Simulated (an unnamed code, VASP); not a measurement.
# InRu2: VASP beside the unnamed code

```xyz
3
Lattice="0.0000 2.8718 2.8718 2.8718 0.0000 2.8718 2.8718 2.8718 0.0000" Properties=species:S:1:pos:R:3 pbc="T T T"
In    0.0000    0.0000    0.0000
Ru    1.4359    1.4359    1.4359
Ru    4.3077    4.3077    4.3077
```

Change from the starting cell: species swapped into the EuF2 type (Fm-3m, No. 225).

Alike in both runs: task relaxation of cell and atoms; functional PBE; k mesh 6 × 6 × 6; occupations gaussian, width 0.1 eV; no spin polarisation.

|  | VASP | unnamed code |
| --- | --- | --- |
| version | VASP 6.6.1 | unnamed code |
| potentials or method | VASP PAW PBE potentials, release 64 (In_d, Ru_pv) | scalar-relativistic, plane waves, PAW |
| plane-wave cutoff (eV) | 600 | 420 |
| valence electrons in the cell | 41 | 45 |

|  | VASP | unnamed code | unnamed code less VASP |
| --- | --- | --- | --- |
| gap on the k mesh at the Fermi level, each at its own relaxed structure (eV) | none | none | - |
| relaxed volume (Å³/atom) | 19.04 | 19.00 | -0.037 |
| relaxed cell length with the largest relative difference (Å) | 4.323 | 4.320 | -0.0028 |
| energy change over the relaxation (meV/atom) | -342 | -339 | +2.7 |

A gap of «none» marks a metal or a gap that the smearing closes. The two sets of potentials don't hold the same shells in valence.

Caveats: the volume moved by over 15 % (VASP).

Cost of the runs:

- unnamed code: 7.7 s of wall time on 1 thread of an Arm Neoverse V1, started by `dft run input.yaml --threads 1 --pin off --max-ram 2560MiB --backend cpu --events-out ev --progress --plain --runs-dir out`.

Each time is that of a single run on a host shared with other jobs, which can slow it. The unnamed code's time covers its whole relaxation, of 5 steps. The unnamed code was a development build. These times show the scale of the cost.
